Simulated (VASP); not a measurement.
# Cu₁₂CO: convergence, harmonic vibrations of an adsorbate

Cu₁₂CO, slab, 14 atoms in the cell. PBE, harmonic vibrations; PAW potentials Cu, C, O (PBE set). VASP 6.6.1.

Wanted: frequencies followed through the series within 15 cm⁻¹.

Atoms left free: the adsorbate.

The series start from Electronic threshold EDIFF (eV): 1e-6; Force threshold of the relaxation (eV/Å): -0.02; Displacement POTIM (Å): 0.015; Displacements per direction (NFREE): 2. Each series keeps the choices made before it, and each single choice may use up half of a tolerance. Times cover all steps of a run.

## Electronic threshold EDIFF (eV)

| Electronic threshold EDIFF (eV) | Frequencies followed through the series, largest deviation (cm⁻¹) | Time (s) |
|---|---|---|
| 0.0001 | 16 | 675 |
| 1e-5 | 12 | 703 |
| 1e-6 | 5 | 787 |
| 1e-7 (reference) | 0 | 863 |

Chosen: 1e-6, the loosest value from which every tighter one stays within half of the tolerance.

## Force threshold of the relaxation (eV/Å)

| Force threshold of the relaxation (eV/Å) | Frequencies followed through the series, largest deviation (cm⁻¹) | Time (s) |
|---|---|---|
| -0.1 | 4 | 666 |
| -0.05 | 2 | 735 |
| -0.02 | 2 | 787 |
| -0.01 (reference) | 0 | 881 |

Chosen: -0.1.

## Displacement POTIM (Å)

| Displacement POTIM (Å) | Frequencies followed through the series, largest deviation (cm⁻¹) | Time (s) |
|---|---|---|
| 0.015 | 0 | 666 |
| 0.005 | 8 | 600 |
| 0.04 | 9 | 733 |

Chosen: 0.015; no other choice that stays within half of the tolerance saves 30 % of the time.

## Displacements per direction (NFREE)

| Displacements per direction (NFREE) | Frequencies followed through the series, largest deviation (cm⁻¹) | Time (s) |
|---|---|---|
| 1 | 8 | 556 |
| 2 | 6 | 666 |
| 4 (reference) | 0 | 986 |

Chosen: 2.

## All choices together

| Input | Frequencies followed through the series, largest deviation (cm⁻¹) | Time (s) |
|---|---|---|
| program defaults (naive) | 8 | 660 |
| chosen settings | 6 | 666 |
| reference settings throughout | 0 | 1250 |

The tolerance is met.

Values of the reference run: Frequencies followed through the series: 1821, 296.5, 252.6, 252.6, 126, 125.2 cm⁻¹.

## The input

INCAR.step1:
```
SYSTEM = Cu12CO
PREC = Accurate ; ENCUT = 400
EDIFF = 1E-7 ; ISMEAR = 1
SIGMA = 0.1 ; LREAL = .FALSE.
LASPH = .TRUE. ; NELM = 100
ALGO = Normal ; LWAVE = .FALSE.
LCHARG = .FALSE. ; KPAR = 2
IBRION = 2 ; NSW = 100
ISIF = 2 ; EDIFFG = -0.1
POTIM = 0.5
```

INCAR.step2:
```
SYSTEM = Cu12CO
PREC = Accurate ; ENCUT = 400
EDIFF = 1E-6 ; ISMEAR = 1
SIGMA = 0.1 ; LREAL = .FALSE.
LASPH = .TRUE. ; NELM = 100
ALGO = Normal ; LWAVE = .FALSE.
LCHARG = .FALSE. ; KPAR = 2
IBRION = 5 ; NFREE = 2
POTIM = 0.015 ; NSW = 1
```

KPOINTS:
```
k-points
0
Gamma
  4 4 1
```

POSCAR.step1:
```
Cu12CO
1.0
    5.0681933396      0.0000000000      0.0000000000
    2.5340966698      4.3891841834      0.0000000000
    0.0000000000      0.0000000000     20.4525710000
Cu C O
12 1 1
Selective dynamics
Direct
    0.0000000000      0.0000000000      0.2933616512  F F F
    0.5000000000      0.0000000000      0.2933616512  F F F
    0.0000000000      0.5000000000      0.2933616512  F F F
    0.5000000000      0.5000000000      0.2933616512  F F F
   -0.1666666667      0.3333333333      0.3939008695  T T T
    0.3333333333      0.3333333333      0.3939008695  T T T
   -0.1666666667      0.8333333333      0.3939008695  T T T
    0.3333333333      0.8333333333      0.3939008695  T T T
    0.0000000000      0.0000000000      0.4944400878  T T T
    0.5000000000      0.0000000000      0.4944400878  T T T
    0.0000000000      0.5000000000      0.4944400878  T T T
    0.5000000000      0.5000000000      0.4944400878  T T T
    0.1666666667      0.1666666667      0.5667274543  T T T
    0.1666666667      0.1666666667      0.6239329763  T T T
```

POSCAR.step2:
```
Cu12CO
1.0
    5.0681933396      0.0000000000      0.0000000000
    2.5340966698      4.3891841834      0.0000000000
    0.0000000000      0.0000000000     20.4525710000
Cu C O
12 1 1
Selective dynamics
Direct
    0.0000000000      0.0000000000      0.2933616512  F F F
    0.5000000000      0.0000000000      0.2933616512  F F F
    0.0000000000      0.5000000000      0.2933616512  F F F
    0.5000000000      0.5000000000      0.2933616512  F F F
    0.8344682865      0.3327658567      0.3952995256  F F F
    0.3327658567      0.3327658567      0.3952995256  F F F
    0.8333333333      0.8333333333      0.4007096176  F F F
    0.3327658567      0.8344682865      0.3952995256  F F F
    0.9980554479      0.9980554479      0.5021870373  F F F
    0.5038891042      0.9980554479      0.5021870373  F F F
    0.9980554479      0.5038891042      0.5021870373  F F F
    0.5000000000      0.5000000000      0.4943086794  F F F
    0.1666666667      0.1666666667      0.5693769091  T T T
    0.1666666667      0.1666666667      0.6273227830  T T T
```

Commands (each step's output is kept before the next begins):
```
cat potpaw_PBE.64/Cu/POTCAR potpaw_PBE.64/C/POTCAR potpaw_PBE.64/O/POTCAR > POTCAR
cp INCAR.step1 INCAR
cp POSCAR.step1 POSCAR
mpirun -np 8 vasp_std > vasp.out
# POSCAR: the relaxed cell, only the named atoms free
cp INCAR.step2 INCAR
cp POSCAR.step2 POSCAR
mpirun -np 8 vasp_std > vasp.out
```

The naive input happens to agree within the tolerance here, in 660 s.

Limits: the slab is thin and the surface cell small, so the value carries both errors.

The chosen input took VASP 6.6.1 666 s on 8 cores (Intel Xeon Platinum 8488C (Sapphire Rapids)), a shared host.

## An input that fails: forces noisier than the displacements they should show

It runs to its end, but against the unchanged starting input it is off by 270 cm⁻¹ in the frequencies followed through the series.

Changes against the starting input:
```
(step 2)
- EDIFF = 1e-06
+ EDIFF = 0.01
```
